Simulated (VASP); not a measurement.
Method: PBEsol GGA, VASP's PBE PAW potentials (set 64) (plane waves; VASP).

VASP input:

### INCAR
```
ALGO = Normal
EDIFF = 1E-8
ENCUT = 400
GGA = PS
ISMEAR = 0
LASPH = T
LCHARG = F
LEPSILON = T
LMAXMIX = 6
LREAL = F
LWAVE = F
NELM = 100
PREC = Accurate
SIGMA = 0.01
SYSTEM = HgBr2
```

File KPOINTS:
```
Automatic mesh
0
Gamma
6 6 2
0 0 0
```

File POSCAR:
```
HgBr2
1
    2.2101062397    -3.4382923332     0.0000000000
    2.2101062397     3.4382923332     0.0000000000
    0.0000000000     0.0000000000    12.6797647615
Hg Br
2 4
Direct
  0.6527255602   0.3472744398   0.8331975905
  0.3472744398   0.6527255602   0.3331975905
  0.6268063485   0.3731936515   0.4604207170
  0.3731936515   0.6268063485   0.9604207170
  0.9332477856   0.0667522144   0.7063816927
  0.0667522144   0.9332477856   0.2063816927
```

POTCAR, in this order: Hg Br (PBE.64 set). Program: vasp_std.

The resulting files:

### OSZICAR
```
...
RMM:  12    -0.239702806647E+03   -0.54570E-06    0.49882E-05  1930   0.233E-03
 Linear response to external field (no local field effect), progress :
  Direction:   1
       N       E                     dE             d eps       ncg     rms          rms(c)
RMM:   1    -0.175508530050E+01   -0.17551E+01   -0.63773E+00  2808   0.440E+00
RMM:   2    -0.185734300263E+01   -0.10226E+00   -0.61330E-02  2607   0.835E-01
RMM:   3    -0.185925795088E+01   -0.19149E-02   -0.17078E-03  2644   0.104E-01
RMM:   4    -0.185932655546E+01   -0.68605E-04   -0.70929E-05  2687   0.191E-02
RMM:   5    -0.185932911141E+01   -0.25560E-05   -0.46385E-06  2643   0.374E-03
RMM:   6    -0.185932930285E+01   -0.19143E-06   -0.32247E-07  2026   0.935E-04
RMM:   7    -0.185932930811E+01   -0.52581E-08   -0.25386E-08  1705   0.344E-04
 Linear response to external field (no local field effect), progress :
  Direction:   2
       N       E                     dE             d eps       ncg     rms          rms(c)
RMM:   1    -0.242339899714E+01   -0.24234E+01   -0.10829E+01  2869   0.496E+00
RMM:   2    -0.251313643306E+01   -0.89737E-01   -0.90884E-02  2626   0.103E+00
RMM:   3    -0.251629427261E+01   -0.31578E-02   -0.25359E-03  2645   0.133E-01
RMM:   4    -0.251638652859E+01   -0.92256E-04   -0.90968E-05  2681   0.238E-02
RMM:   5    -0.251638928207E+01   -0.27535E-05   -0.47066E-06  2694   0.448E-03
RMM:   6    -0.251638944819E+01   -0.16612E-06   -0.41107E-07  2111   0.106E-03
RMM:   7    -0.251638945463E+01   -0.64415E-08   -0.20433E-07  1770   0.371E-04
RMM:   8    -0.251638945516E+01   -0.52925E-09   -0.17640E-07  1527   0.234E-04
RMM:   9    -0.251638945527E+01   -0.11068E-09   -0.80415E-08  1318   0.206E-04
 Linear response to external field (no local field effect), progress :
  Direction:   3
       N       E                     dE             d eps       ncg     rms          rms(c)
RMM:   1    -0.217158979464E+01   -0.21716E+01   -0.93057E+00  2932   0.479E+00
RMM:   2    -0.228133506625E+01   -0.10975E+00   -0.77280E-02  2611   0.964E-01
RMM:   3    -0.228386322704E+01   -0.25282E-02   -0.25447E-03  2640   0.126E-01
RMM:   4    -0.228395639999E+01   -0.93173E-04   -0.92396E-05  2694   0.235E-02
RMM:   5    -0.228395962631E+01   -0.32263E-05   -0.65188E-06  2682   0.454E-03
RMM:   6    -0.228395988591E+01   -0.25959E-06   -0.47679E-07  2048   0.109E-03
RMM:   7    -0.228395989648E+01   -0.10568E-07   -0.15208E-07  1718   0.362E-04
RMM:   8    -0.228395989758E+01   -0.11063E-08   -0.20352E-07  1475   0.214E-04
RMM:   9    -0.228395989744E+01    0.14593E-09   -0.31348E-07  1273   0.182E-04
RMM:  10    -0.228395989865E+01   -0.12125E-08    0.90875E-07  1200   0.177E-04
RMM:  11    -0.228395989837E+01    0.27502E-09   -0.33792E-07  1185   0.177E-04
RMM:  12    -0.228395989832E+01    0.55765E-10   -0.17966E-06  1183   0.177E-04
 Linear response to external field, progress :
  Direction:   1
       N       E                     dE             d eps       ncg     rms          rms(c)
RMM:   1    -0.175508530050E+01   -0.17551E+01   -0.63773E+00  2808   0.440E+00
RMM:   2    -0.185734294914E+01   -0.10226E+00   -0.61324E-02  2606   0.835E-01    0.256E+00
RMM:   3    -0.171532644190E+01    0.14202E+00   -0.20858E-01  2284   0.182E+00    0.128E+00
RMM:   4    -0.175425235532E+01   -0.38926E-01   -0.17841E-01  2457   0.165E+00    0.317E-01
RMM:   5    -0.180048014216E+01   -0.46228E-01   -0.50424E-03  2622   0.367E-01    0.528E-02
RMM:   6    -0.180125049412E+01   -0.77035E-03   -0.16121E-04  2612   0.505E-02    0.283E-02
RMM:   7    -0.180468383025E+01   -0.34333E-02   -0.78929E-05  2583   0.416E-02    0.490E-03
RMM:   8    -0.180427154701E+01    0.41228E-03    0.71868E-07  2694   0.533E-03    0.197E-03
RMM:   9    -0.180442684623E+01   -0.15530E-03    0.54707E-07  2397   0.469E-03    0.691E-04
RMM:  10    -0.180440537639E+01    0.21470E-04    0.13768E-06  2712   0.107E-03    0.239E-04
RMM:  11    -0.180440965541E+01   -0.42790E-05    0.10607E-06  2447   0.560E-04    0.888E-05
RMM:  12    -0.180440987025E+01   -0.21484E-06    0.16853E-06  2046   0.219E-04    0.212E-05
RMM:  13    -0.180440946447E+01    0.40578E-06    0.13918E-06  1420   0.166E-04    0.400E-06
 Linear response to external field, progress :
  Direction:   2
       N       E                     dE             d eps       ncg     rms          rms(c)
RMM:   1    -0.242339899714E+01   -0.24234E+01   -0.10829E+01  2869   0.496E+00
RMM:   2    -0.251313816761E+01   -0.89739E-01   -0.90901E-02  2624   0.103E+00    0.358E+00
RMM:   3    -0.224487265772E+01    0.26827E+00   -0.36227E-01  2644   0.202E+00    0.182E+00
RMM:   4    -0.227079160962E+01   -0.25919E-01   -0.11748E-01  2668   0.122E+00    0.625E-01
RMM:   5    -0.231656961369E+01   -0.45778E-01   -0.13889E-02  2629   0.438E-01    0.142E-01
RMM:   6    -0.232953342219E+01   -0.12964E-01   -0.15151E-04  2682   0.131E-01    0.451E-02
RMM:   7    -0.233609710799E+01   -0.65637E-02    0.91656E-04  2644   0.620E-02    0.225E-02
RMM:   8    -0.233640369894E+01   -0.30659E-03    0.72041E-04  2589   0.215E-02    0.570E-03
RMM:   9    -0.233695413873E+01   -0.55044E-03    0.44998E-04  2626   0.110E-02    0.299E-03
RMM:  10    -0.233675057618E+01    0.20356E-03    0.26920E-04  2495   0.525E-03    0.143E-03
RMM:  11    -0.233669778607E+01    0.52790E-04    0.13989E-04  2653   0.210E-03    0.418E-04
RMM:  12    -0.233669086142E+01    0.69247E-05    0.34442E-05  2663   0.669E-04    0.171E-04
RMM:  13    -0.233669355135E+01   -0.26899E-05    0.16555E-05  2427   0.392E-04    0.499E-05
RMM:  14    -0.233669500467E+01   -0.14533E-05    0.65958E-06  1989   0.238E-04    0.247E-05
RMM:  15    -0.233669698276E+01   -0.19781E-05   -0.57646E-06  1789   0.211E-04    0.679E-06
 Linear response to external field, progress :
  Direction:   3
       N       E                     dE             d eps       ncg     rms          rms(c)
RMM:   1    -0.217158979464E+01   -0.21716E+01   -0.93057E+00  2932   0.479E+00
RMM:   2    -0.228133412842E+01   -0.10974E+00   -0.77271E-02  2616   0.964E-01    0.350E+00
RMM:   3    -0.171153518097E+01    0.56980E+00   -0.89314E-01  2458   0.299E+00    0.171E+00
RMM:   4    -0.168741949299E+01    0.24116E-01   -0.20009E-01  2536   0.149E+00    0.902E-01
RMM:   5    -0.172954587950E+01   -0.42126E-01   -0.31677E-02  2578   0.736E-01    0.174E-01
RMM:   6    -0.173675983376E+01   -0.72140E-02   -0.30033E-03  2615   0.162E-01    0.103E-01
RMM:   7    -0.174912419630E+01   -0.12364E-01   -0.10679E-03  2609   0.150E-01    0.437E-02
RMM:   8    -0.174997167852E+01   -0.84748E-03   -0.69526E-05  2417   0.327E-02    0.133E-02
RMM:   9    -0.175070547957E+01   -0.73380E-03    0.23044E-07  2593   0.205E-02    0.411E-03
RMM:  10    -0.175066021304E+01    0.45267E-04    0.12076E-05  2676   0.666E-03    0.151E-03
RMM:  11    -0.175066040151E+01   -0.18847E-06    0.20274E-05  2589   0.151E-03    0.397E-04
RMM:  12    -0.175063824194E+01    0.22160E-04    0.20155E-05  2648   0.105E-03    0.200E-04
RMM:  13    -0.175064011823E+01   -0.18763E-05    0.59900E-06  2411   0.252E-04    0.100E-04
RMM:  14    -0.175063668004E+01    0.34382E-05    0.18862E-05  1950   0.189E-04    0.238E-05
RMM:  15    -0.175063745210E+01   -0.77207E-06    0.59846E-06  1386   0.143E-04    0.504E-06
```

File OUTCAR:
```
------------------------ aborting loop because EDIFF is reached ----------------------------------------

 HEAD OF MICROSCOPIC STATIC DIELECTRIC TENSOR (INDEPENDENT PARTICLE, excluding Hartree and local field effects)
 ------------------------------------------------------
           4.491845     0.000000     0.000000
           0.000000     5.725813     0.000000
           0.000000     0.000000     5.289303
 ------------------------------------------------------

 MACROSCOPIC STATIC DIELECTRIC TENSOR (including local field effects in DFT)
 ------------------------------------------------------
           4.122104     0.000000     0.000000
           0.000000     5.083039     0.000000
           0.000000     0.000000     4.023660
 ------------------------------------------------------

 PIEZOELECTRIC TENSOR (including local field effects)  for field in x, y, z        (e  Angst)
          XX          YY          ZZ          XY          YZ          ZX
  --------------------------------------------------------------------------------
  x     0.00000     0.00000     0.00000     0.00000     0.00000     0.06420
  y     0.00000     0.00000     0.00000     0.00000    -0.26567     0.00000
  z     0.30343    -0.13170    -0.23648     0.00000     0.00000     0.00000

 PIEZOELECTRIC TENSOR (including local field effects)  for field in x, y, z        (C/m^2)
          XX          YY          ZZ          XY          YZ          ZX
  --------------------------------------------------------------------------------
  x     0.00000     0.00000     0.00000     0.00000     0.00000     0.00534
  y     0.00000     0.00000     0.00000     0.00000    -0.02209     0.00000
  z     0.02523    -0.01095    -0.01966     0.00000     0.00000     0.00000

 BORN EFFECTIVE CHARGES (including local field effects) (in |e|, cummulative output)
 ---------------------------------------------------------------------------------
 ion    1
    1     2.21694     0.00000     0.00000
    2     0.00000     2.69659    -0.16154
    3     0.00000     0.28092     1.37757
 ion    2
    1     2.21694     0.00000     0.00000
    2     0.00000     2.69659     0.16154
    3     0.00000    -0.28092     1.37757
 ion    3
    1    -1.14923     0.00000     0.00000
    2     0.00000    -1.30891    -0.18072
    3     0.00000     0.07434    -0.61642
 ion    4
    1    -1.14923     0.00000     0.00000
    2     0.00000    -1.30891     0.18072
    3     0.00000    -0.07434    -0.61642
 ion    5
    1    -1.06771     0.00000     0.00000
    2     0.00000    -1.38768     0.13405
    3     0.00000    -0.07084    -0.76115
 ion    6
    1    -1.06771     0.00000     0.00000
    2     0.00000    -1.38768    -0.13405
    3     0.00000     0.07084    -0.76115
```
(Selected blocks of OUTCAR.)

The dielectric response may not be converged in the k-mesh; for small gaps it tends to come out too large.

The compound is HgBr2 in the sg36 structure. It was relaxed first.
